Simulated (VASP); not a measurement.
# SrO (I4/mmm) in VASP: a series of runs

SrO is run at these levels: r2SCAN; tasks: single point.

All numbers are computed with VASP 6.6.1; they aren't measurements. Logs are shortened: lines on timing, memory, paths and dates and some standing lists are left out, and cuts for length are marked.

## 1. The cell of the first run

Symmetry: I4/mmm, No. 139, tetragonal system. Conventional cell: a = 3.688 Å, b = 3.688 Å, c = 5.131 Å, α = 90.00°, β = 90.00°, γ = 90.00°. Within 3.4 Å of O (site symmetry 4/mmm) lie 6 Sr at 2.57 to 2.61 Å. Within 3.4 Å of Sr (site symmetry 4/mmm) lie 6 O at 2.57 to 2.61 Å.

## 2. Single point, r2SCAN

POSCAR

```
SrO
1.0
    3.6880000000      0.0000000000      0.0000000000
    0.0000000000      3.6880000000      0.0000000000
    0.0000000000      0.0000000000      5.1308158294
O Sr
2 2
Direct
    0.0000000000      0.0000000000      0.0000000000
    0.5000000000      0.5000000000      0.5000000000
    0.5000000000      0.5000000000      0.0000000000
    0.0000000000      0.0000000000      0.5000000000
```

INCAR.step1

```
SYSTEM = SrO
ALGO = Normal ; EDIFF = 1E-4
ENCUT = 520 ; GGA = PE
ISMEAR = 0 ; LASPH = .True.
LCHARG = .False. ; LREAL = .False.
LWAVE = .True. ; NBANDS = 24
NELM = 80 ; PREC = Accurate
SIGMA = 0.01
```

INCAR.step2

```
SYSTEM = SrO
ALGO = Normal ; EDIFF = 1E-7
ENCUT = 520 ; ISIF = 2
ISMEAR = 0 ; ISTART = 1
LASPH = .True. ; LCHARG = .False.
LMIXTAU = .True. ; LREAL = .False.
LWAVE = .False. ; METAGGA = R2SCAN
NBANDS = 24 ; NELM = 80
PREC = Accurate ; SIGMA = 0.01
```

KPOINTS

```
k-points
0
Gamma
  6 6 6
  0 0 0
```

Potentials or basis: VASP PAW PBE potentials, release 64 (O, Sr_sv).

The run is started by

```
cat potpaw_PBE.64/O/POTCAR potpaw_PBE.64/Sr_sv/POTCAR > POTCAR
cp INCAR.step1 INCAR
mpirun -np 1 vasp_std > vasp.out
cp INCAR.step2 INCAR
mpirun -np 1 vasp_std > vasp.out
```

OUTCAR:

```text
SYSTEM = SrO
   EDIFF = 1E-7
   ENCUT = 520
   ISIF = 2
   ISMEAR = 0
   ISTART = 1
   LASPH = .True.
   LREAL = .False.
   METAGGA = R2SCAN
   NELM = 80
   PREC = Accurate

 ion  position               nearest neighbor table
   1  0.000  0.000  0.000-   4 2.57   4 2.57   3 2.61   3 2.61   3 2.61   3 2.61
   2  0.500  0.500  0.500-   3 2.57   3 2.57   4 2.61   4 2.61   4 2.61   4 2.61
   3  0.500  0.500  0.000-   2 2.57   2 2.57   1 2.61   1 2.61   1 2.61   1 2.61   4 3.66   4 3.66
                             4 3.66   4 3.66   4 3.66   4 3.66   4 3.66   4 3.66
   4  0.000  0.000  0.500-   1 2.57   1 2.57   2 2.61   2 2.61   2 2.61   2 2.61   3 3.66   3 3.66
                             3 3.66   3 3.66   3 3.66   3 3.66   3 3.66   3 3.66

  LATTYP: Found a simple tetragonal cell.
 ALAT       =     3.6880000000
 C/A-ratio  =     1.3912190427

  Lattice vectors:

 A1 = (   3.6880000000,   0.0000000000,   0.0000000000)
 A2 = (   0.0000000000,   3.6880000000,   0.0000000000)
 A3 = (   0.0000000000,   0.0000000000,   5.1308158294)

Analysis of symmetry for initial positions (statically):
=====================================================================
 Subroutine PRICEL returns following result:

  LATTYP: Found a body centered tetragonal cell.
 ALAT       =     3.6880000000
 C/A-ratio  =     1.3912190427

  Lattice vectors:

 A1 = (  -1.8440000000,  -1.8440000000,  -2.5654079147)
 A2 = (   1.8440000000,   1.8440000000,  -2.5654079147)
 A3 = (   1.8440000000,  -1.8440000000,   2.5654079147)

   2 primitive cells build up your supercell.

 Routine SETGRP: Setting up the symmetry group for a
 simple tetragonal supercell.

 Subroutine GETGRP returns: Found 16 space group operations
 (whereof 16 operations were pure point group operations)
 out of a pool of 16 trial point group operations.

The static configuration has the point symmetry D_4h.

Analysis of symmetry for dynamics (positions and initial velocities):
=====================================================================
 Subroutine PRICEL returns following result:

  LATTYP: Found a body centered tetragonal cell.
 ALAT       =     3.6880000000
 C/A-ratio  =     1.3912190427

  Lattice vectors:

 A1 = (  -1.8440000000,  -1.8440000000,  -2.5654079147)
 A2 = (   1.8440000000,   1.8440000000,  -2.5654079147)
 A3 = (   1.8440000000,  -1.8440000000,   2.5654079147)

   2 primitive cells build up your supercell.

[... 99 lines left out ...]
   ISTART =      1    job   : 0-new  1-cont  2-samecut
   ICHARG =      0    charge: 1-file 2-atom 10-const
   ISPIN  =      1    spin polarized calculation?
   LNONCOLLINEAR =      F non collinear calculations
   LSORBIT =      F    spin-orbit coupling
   LASPH  =      T    aspherical Exc in radial PAW
   ENCUT  =  520.0 eV  38.22 Ry    6.18 a.u.   6.86  6.86  9.54*2*pi/ulx,y,z
   NELM   =     80;   NELMIN=  2; NELMDL=  0     # of ELM steps
   EDIFF  = 0.1E-06   stopping-criterion for ELM
   LREAL  =      F    real-space projection
   EDIFFG = 0.1E-05   stopping-criterion for IOM
   NSW    =      0    number of steps for IOM
   IBRION =     -1    ionic relax: 0-MD 1-quasi-New 2-CG
   NFREE  =      0    steps in history (QN), initial steepest desc. (CG)
   ISIF   =      2    stress and relaxation
   ISYM   =      2    0-nonsym 1-usesym 2-fastsym
   POTIM  = 0.5000    time-step for ionic-motion
   TEBEG  =    0.0;   TEEND  =   0.0 temperature during run
   PSTRESS=    0.0 pullay stress
   NELECT =      32.0000    total number of electrons
   NUPDOWN=      -1.0000    fix difference up-down
   EMIN   =  10.00;   EMAX   =-10.00  energy-range for DOS
   EFERMI =   0.00;   METHOD = LEGACY
   ISMEAR =     0;   SIGMA  =   0.01  broadening in eV -4-tet -1-fermi 0-gaus
   EFERMI_NEDOS =   21; number of points for ismear=-14 and -15
   IALGO  =     38    algorithm
   IMIX   =      4    mixing-type and parameters
     AMIX     =   0.40;   BMIX     =  1.00
     AMIX_MAG =   1.60;   BMIX_MAG =  1.00
  volume/ion in A,a.u.               =      17.45       117.73
  Fermi-wavevector in a.u.,A,eV,Ry     =   1.262415  2.385618 21.683484  1.593691
  Thomas-Fermi vector in A             =   2.395824
   LORBIT       =      0    0 simple, 1 ext, 2 COOP (PROOUT), +10 PAW based schemes
   METAGGA = R2SCAN    functional components
   LHFCALC =     F    Hartree Fock is set to
   AEXX    =    0.0000 exact exchange contribution
   IVDW    =     0    specifies the selected vdW correction
   LEPSILON=     F    determine dielectric tensor
   LRPA    =     F    only Hartree local field effects (RPA)
 non-spin polarized calculation
 Gauss-broadening in eV      SIGMA  =   0.01
  energy-cutoff  :      520.00
  volume of cell :       69.79
 maximum number of plane-waves:      1912
 NGX is ok and might be reduce to    28
   NGX = 13   NGY = 13   NGZ = 19

 number of electron      32.0000000 magnetization

 Free energy of the ion-electron system (eV)
  ---------------------------------------------------
  ext. energy  EPLUGINS =         0.00000000
  ---------------------------------------------------
  free energy    TOTEN  =       -54.10561061 eV

  energy without entropy =      -54.10561061  energy(sigma->0) =      -54.10561061

 E-fermi :   1.4028     XC(G=0): -10.4509

 val. band max:        1.2589569763   @ k =   0.0000   0.0000   0.0000
 cond. band min:       4.9341485455   @ k =   0.0000   0.0000   0.0000
 fundamental gap:      3.6751915692
 Fermi energy:         1.4027932230

 k-point     1 :       0.0000    0.0000    0.0000
  band No.  band energies     occupation
      1     -32.3455      2.00000
      2     -32.1806      2.00000
      3     -14.7743      2.00000
      4     -14.7562      2.00000
      5     -14.2512      2.00000
      6     -13.7467      2.00000
[... 637 lines left out ...]
     23      10.9686      0.00000
     24      10.9686      0.00000

 [... further k-points ...]
[... 5 lines left out ...]
  --------------------------------------------------------------------------------------
  -------------------------------------------------------------------------------------
  Total       -0.7047957     -0.7047957      0.2430927      0.0000000      0.0000000      0.0000000
  in kB      -16.1810091    -16.1810091      5.5810279      0.0000000      0.0000000      0.0000000
  external PRESSURE =      -8.9269968 kB  Pullay stress =       0.0000000 kB

 VOLUME and BASIS-vectors are now :
 -----------------------------------------------------------------------------
  energy-cutoff  :      520.00
  volume of cell :       69.79
      direct lattice vectors                 reciprocal lattice vectors
     3.688000000  0.000000000  0.000000000     0.271149675  0.000000000  0.000000000
     0.000000000  3.688000000  0.000000000     0.000000000  0.271149675  0.000000000
     0.000000000  0.000000000  5.130815829     0.000000000  0.000000000  0.194900779

 POSITION                                       TOTAL-FORCE (eV/Angst)
 -----------------------------------------------------------------------------------
      0.00000      0.00000      0.00000         0.000000      0.000000      0.000000
      1.84400      1.84400      2.56541         0.000000      0.000000     -0.000000
      1.84400      1.84400      0.00000        -0.000000     -0.000000      0.000000
      0.00000      0.00000      2.56541         0.000000      0.000000      0.000000
 -----------------------------------------------------------------------------------
    total drift:                               -0.000000      0.000000      0.000000

  FREE ENERGIE OF THE ION-ELECTRON SYSTEM (eV)
  ---------------------------------------------------
  free  energy   TOTEN  =       -54.1056106132 eV

  energy  without entropy=      -54.1056106132  energy(sigma->0) =      -54.10561061
```

OUTCAR.step1:

```text
SYSTEM = SrO
   EDIFF = 1E-4
   ENCUT = 520
   GGA = PE
   ISMEAR = 0
   LASPH = .True.
   LREAL = .False.
   NELM = 80
[... 896 lines left out ...]
      1.84400      1.84400      2.56541        -0.000000     -0.000000      0.000000
      1.84400      1.84400      0.00000         0.000000      0.000000     -0.000000
      0.00000      0.00000      2.56541         0.000000      0.000000     -0.000000
 -----------------------------------------------------------------------------------
    total drift:                                0.000000      0.000000      0.000000

  FREE ENERGIE OF THE ION-ELECTRON SYSTEM (eV)
  ---------------------------------------------------
  free  energy   TOTEN  =       -24.1028561449 eV

  energy  without entropy=      -24.1028561449  energy(sigma->0) =      -24.10285614
```

Wall time 1.8 min (1 thread of Intel Xeon 6975P-C (Granite Rapids), shared host); peak memory 0.21 GiB.

What came out:

```yaml
Free_energy: -54.1056 eV
Pressure: -0.9 GPa
Band_gap_on_the_k_mesh: 3.68 eV
```

Levels at points of the mesh, in eV from the valence-band top:
```
           k point  band 14  band 15  band 16  band 17  band 18  band 19
(0.00, 0.00, 0.00)    -0.05    -0.05     0.00     3.68     4.42     6.64
(0.50, 0.00, 0.00)    -1.00    -0.40    -0.40     6.58     6.58     7.33
(0.50, 0.50, 0.00)    -0.16    -0.09    -0.09     3.74     3.74     8.27
(0.00, 0.00, 0.50)    -0.21    -0.21    -0.21     4.84     4.84     6.35
(0.50, 0.00, 0.50)    -1.12    -1.11    -1.11     6.96     6.96     8.82
(0.50, 0.50, 0.50)    -0.53    -0.53    -0.53     6.53     6.53     6.53
```

Caveat: the PAW data sets were made with another functional, which shifts forces and pressure a little. A k mesh can miss the band edges.

## 3. Single point, r2SCAN

This run uses another cell than the first one, of 17.64 Å³/atom.

Changes to POSCAR since step 2:

```diff
@@ -4,3 +4,3 @@
     0.0000000000      3.6880000000      0.0000000000
-    0.0000000000      0.0000000000      5.1308158294
+    0.0000000000      0.0000000000      5.1890662674
 O Sr
```

INCAR.step1

```
SYSTEM = SrO
ALGO     = Normal         ! electronic algorithm
EDIFF    = 1E-4           ! SCF threshold, eV
ENCUT    = 520            ! plane-wave cutoff, eV
GGA      = PE             ! functional
ISMEAR   = 0              ! smearing method
LASPH    = .TRUE.         ! aspherical terms in the spheres
LCHARG   = .FALSE.        ! write CHGCAR
LREAL    = .FALSE.        ! projectors in reciprocal space
LWAVE    = .TRUE.         ! write WAVECAR
NBANDS   = 24             ! bands
NELM     = 60             ! most SCF steps
PREC     = Accurate       ! precision mode
SIGMA    = 0.01           ! smearing width, eV
```

INCAR.step2

```
SYSTEM = SrO
ALGO     = Normal         ! electronic algorithm
EDIFF    = 1E-7           ! SCF threshold, eV
ENCUT    = 520            ! plane-wave cutoff, eV
ISIF     = 2              ! what is computed and relaxed
ISMEAR   = 0              ! smearing method
ISTART   = 1            
LASPH    = .TRUE.         ! aspherical terms in the spheres
LCHARG   = .FALSE.        ! write CHGCAR
LMIXTAU  = .TRUE.       
LREAL    = .FALSE.        ! projectors in reciprocal space
LWAVE    = .FALSE.        ! write WAVECAR
METAGGA  = R2SCAN         ! meta-GGA
NBANDS   = 24             ! bands
NELM     = 60             ! most SCF steps
PREC     = Accurate       ! precision mode
SIGMA    = 0.01           ! smearing width, eV
```

KPOINTS

```
k-points
0
G
  6 6 6
  0 0 0
```

Potentials or basis: VASP PAW PBE potentials, release 64 (O, Sr_sv).

The run is started by

```
cat potpaw_PBE.64/O/POTCAR potpaw_PBE.64/Sr_sv/POTCAR > POTCAR
cp INCAR.step1 INCAR
mpirun -np 1 vasp_std > vasp.out
cp INCAR.step2 INCAR
mpirun -np 1 vasp_std > vasp.out
```

Run time: 1.9 min. Hardware: 1 thread of Intel Xeon 6975P-C (Granite Rapids), shared host; peak memory 0.21 GiB.

The run converged. Its results:

- Free energy: -54.1037 eV
- Pressure: -1.9 GPa
- Band gap on the k mesh: 3.73 eV

Stress tensor (GPa, compression positive):
```
-2.13  0.00  0.00
 0.00 -2.13  0.00
 0.00  0.00 -1.52
```

Levels at points of the mesh, in eV from the valence-band top:
```tsv
k point	band 14	band 15	band 16	band 17	band 18	band 19
(0.00, 0.00, 0.00)	-0.02	-0.02	0.00	3.73	4.37	6.67
(0.50, 0.00, 0.00)	-0.97	-0.42	-0.42	6.58	6.58	7.30
(0.50, 0.50, 0.00)	-0.13	-0.11	-0.11	3.75	3.75	8.22
(0.00, 0.00, 0.50)	-0.17	-0.17	-0.17	4.86	4.86	6.35
(0.50, 0.00, 0.50)	-1.07	-1.07	-1.07	6.93	6.93	8.76
(0.50, 0.50, 0.50)	-0.49	-0.49	-0.49	6.46	6.46	6.46
```

Caveat: the PAW data sets were made with another functional, which shifts forces and pressure a little. A k mesh can miss the band edges.
